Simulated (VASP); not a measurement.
Method: PBE GGA, VASP's PBE PAW potentials (set 64) (plane waves; VASP).

The input files of a VASP run:

### KPOINTS
```
Automatic
0
Gamma
  3 4 1
```

### INCAR
```
SYSTEM=CdTe(110) slab
PREC=Normal; ENCUT=400; LREAL=F
LASPH=T
EDIFF=1E-6; NELM=100; NELMIN=4
ALGO=Normal; LMAXMIX=4
ISMEAR=0; SIGMA=0.05
GGA=PE
LWAVE=F; LCHARG=F; LORBIT=11
LVHAR=T
DIPOL=0.5 0.5 0.5
LDIPOL=T; IDIPOL=3
```

File POSCAR:
```
CdTe(110) slab
49.4092250
  0.1340831852   0.0000000000   0.0000000000
  0.0000000000   0.0948111307   0.0000000000
  0.0000000000   0.0000000000   0.5000000050
Cd Te
4 4
Direct
  0.9504845991   0.0000000000   0.6171925790
  0.5245801398   0.5000000000   0.5544238911
  0.0245801398   0.0000000000   0.4455761089
  0.4504845991   0.5000000000   0.3828074210
  0.2722672960   0.0000000000   0.5433778674
  0.7526679651   0.5000000000   0.6513112916
  0.2526679651   0.0000000000   0.3486887084
  0.7722672960   0.5000000000   0.4566221326
```

POTCAR, in this order: Cd Te (PBE.64 set). Program: vasp_std. Read from the step before: WAVECAR.

Output

### OUTCAR
```
 ion  position               nearest neighbor table
   1  0.950  0.000  0.617-   5 2.81   6 2.81   6 2.81
   2  0.525  0.500  0.554-   6 2.83   5 2.89   5 2.89   8 2.92
   3  0.025  0.000  0.446-   7 2.83   8 2.89   8 2.89   5 2.92
   4  0.450  0.500  0.383-   8 2.81   7 2.81   7 2.81
   5  0.272  0.000  0.543-   1 2.81   2 2.89   2 2.89   3 2.92
   6  0.753  0.500  0.651-   1 2.81   1 2.81   2 2.83
   7  0.253  0.000  0.349-   4 2.81   4 2.81   3 2.83
   8  0.772  0.500  0.457-   4 2.81   3 2.89   3 2.89   2 2.92
  LATTYP: Found a simple orthorhombic cell.
 ALAT       =     4.6845444898
 B/A-ratio  =     1.4142135445
 C/A-ratio  =     5.2736424641
 Subroutine PRICEL returns:
 Original cell was already a primitive cell.
 Subroutine GETGRP returns: Found  4 space group operations
The static configuration has the point symmetry C_1h.
 The point group associated with its full space group is C_2v.
The dynamic configuration has the point symmetry C_1h.
 Subroutine INISYM returns: Found  4 space group operations
 Subroutine IBZKPT returns following result:
 Found      6 irreducible k-points:

 Following reciprocal coordinates:
            Coordinates               Weight
  0.000000  0.000000  0.000000      1.000000
  0.333333  0.000000  0.000000      2.000000
  0.000000  0.250000  0.000000      2.000000
  0.333333  0.250000  0.000000      4.000000
  0.000000  0.500000  0.000000      1.000000
  0.333333  0.500000  0.000000      2.000000
   k-points           NKPTS =      6   k-points in BZ     NKDIM =      6   number of bands    NBANDS=     43
   number of dos      NEDOS =    301   number of ions     NIONS =      8
   total plane-waves  NPLWV =  96768
   dimension x,y,z NGX =    32 NGY =   24 NGZ =  126
   dimension x,y,z NGXF=    64 NGYF=   48 NGZF=  252
   ions per type =               4   4
   PREC   = normal    normal or accurate (medium, high low for compatibility)
   ISTART =      1    job   : 0-new  1-cont  2-samecut
   ICHARG =      0    charge: 1-file 2-atom 10-const
...
```

File OSZICAR:
```
       N       E                     dE             d eps       ncg     rms          rms(c)
DAV:   1    -0.184293563245E+02   -0.18429E+02   -0.74071E-06   514   0.130E-02    0.712E-03
DAV:   2    -0.184293559490E+02    0.37556E-06   -0.97233E-07   346   0.527E-03    0.303E-03
DAV:   3    -0.184293558563E+02    0.92695E-07   -0.45021E-07   288   0.270E-03    0.166E-03
DAV:   4    -0.184293558413E+02    0.14923E-07   -0.82043E-08   276   0.130E-03
   1 F= -.18429356E+02 E0= -.18429356E+02  d E =-.288375E-12
```

### OUTCAR
```
------------------------ aborting loop because EDIFF is reached ----------------------------------------
  FORCE on cell =-STRESS in cart. coord.  units (eV):
  Direction    XX          YY          ZZ          XY          YZ          ZX
  --------------------------------------------------------------------------------------
  Total       -1.0187296     -1.7530583     -0.3792545      0.0000000      0.0000000      0.0000000
  in kB       -2.1288338     -3.6633562     -0.7925261      0.0000000      0.0000000      0.0000000
  external PRESSURE =      -2.1949054 kB  Pullay stress =       0.0000000 kB
  volume of cell :      766.70
      direct lattice vectors                 reciprocal lattice vectors
     6.624946267  0.000000000  0.000000000     0.150944620  0.000000000  0.000000000
     0.000000000  4.684544490  0.000000000     0.000000000  0.213467927  0.000000000
     0.000000000  0.000000000 24.704612746     0.000000000  0.000000000  0.040478271
 POSITION                                       TOTAL-FORCE (eV/Angst)
 -----------------------------------------------------------------------------------
      6.29691      0.00000     15.24750        -0.013380      0.000000      0.010808
      3.47532      2.34227     13.69683        -0.001841      0.000000      0.012236
      0.16284      0.00000     11.00779        -0.001841      0.000000     -0.012236
      2.98444      2.34227      9.45711        -0.013380      0.000000     -0.010808
      1.80376      0.00000     13.42394         0.011679      0.000000     -0.012724
      4.98638      2.34227     16.09039         0.003542      0.000000      0.010325
      1.67391      0.00000      8.61422         0.003542      0.000000     -0.010325
      5.11623      2.34227     11.28067         0.011679      0.000000      0.012724
 -----------------------------------------------------------------------------------
    total drift:                                0.015254     -0.000000     -0.000017
  FREE ENERGIE OF THE ION-ELECTRON SYSTEM (eV)
  ---------------------------------------------------
  free  energy   TOTEN  =       -18.4293558413 eV

  energy  without entropy=      -18.4293558413  energy(sigma->0) =      -18.42935584

 total charge

# of ion       s       p       d       tot
------------------------------------------
    1        0.500   0.251   9.525  10.276
    2        0.461   0.279   9.529  10.269
    3        0.461   0.279   9.529  10.269
    4        0.500   0.251   9.525  10.276
    5        1.354   2.029   0.017   3.401
    6        1.370   1.994   0.016   3.380
    7        1.370   1.994   0.016   3.380
    8        1.354   2.029   0.017   3.401
--------------------------------------------------
tot          7.369   9.107  38.175  54.651
```
(Selected blocks of OUTCAR.)

OUTCAR:
```
 val. band max:       -2.6327502057   @ k =   0.0000   0.0000   0.0000

 cond. band min:      -1.2632796229   @ k =   0.0000   0.0000   0.0000


 Fermi energy:        -2.3938908884

 k-point     1 :       0.0000    0.0000    0.0000
  band No.  band energies     occupation
      1     -13.3290      2.00000
      2     -13.0812      2.00000
      3     -12.8321      2.00000
      4     -12.8256      2.00000
      5     -10.7135      2.00000
      6     -10.7089      2.00000
      7     -10.6784      2.00000
      8     -10.6669      2.00000
      9     -10.5952      2.00000
     10     -10.5873      2.00000
     11     -10.5841      2.00000
     12     -10.5647      2.00000
     13     -10.5611      2.00000
     14     -10.5562      2.00000
     15     -10.5144      2.00000
     16     -10.5064      2.00000
     17     -10.4911      2.00000
     18     -10.4764      2.00000
     19     -10.4427      2.00000
     20     -10.4398      2.00000
     21     -10.4286      2.00000
     22     -10.3384      2.00000
     23     -10.1974      2.00000
     24     -10.0553      2.00000
     25      -6.4220      2.00000
     26      -5.6080      2.00000
     27      -5.4823      2.00000
     28      -4.5639      2.00000
     29      -4.3939      2.00000
     30      -4.0820      2.00000
     31      -3.9127      2.00000
     32      -3.5625      2.00000
     33      -3.0547      2.00000
     34      -2.9957      2.00000
     35      -2.9249      2.00000
     36      -2.6328      2.00000
     37      -1.2633      0.00000
     38      -0.4587      0.00000
     39       0.0186      0.00000
     40       0.0948      0.00000
     41       0.6121      0.00000
     42       1.3308      0.00000
     43       1.9451      0.00000

 k-point     2 :       0.3333    0.0000    0.0000
  band No.  band energies     occupation
      1     -13.2340      2.00000
      2     -13.0922      2.00000
      3     -12.8779      2.00000
      4     -12.8576      2.00000
      5     -10.6911      2.00000
...
```

Unless said otherwise, spin-orbit coupling is left out, though it shifts the bands of the heavy elements here.

The cell is a thin slab with vacuum, built from CdTe (zinc blende): (110) face.
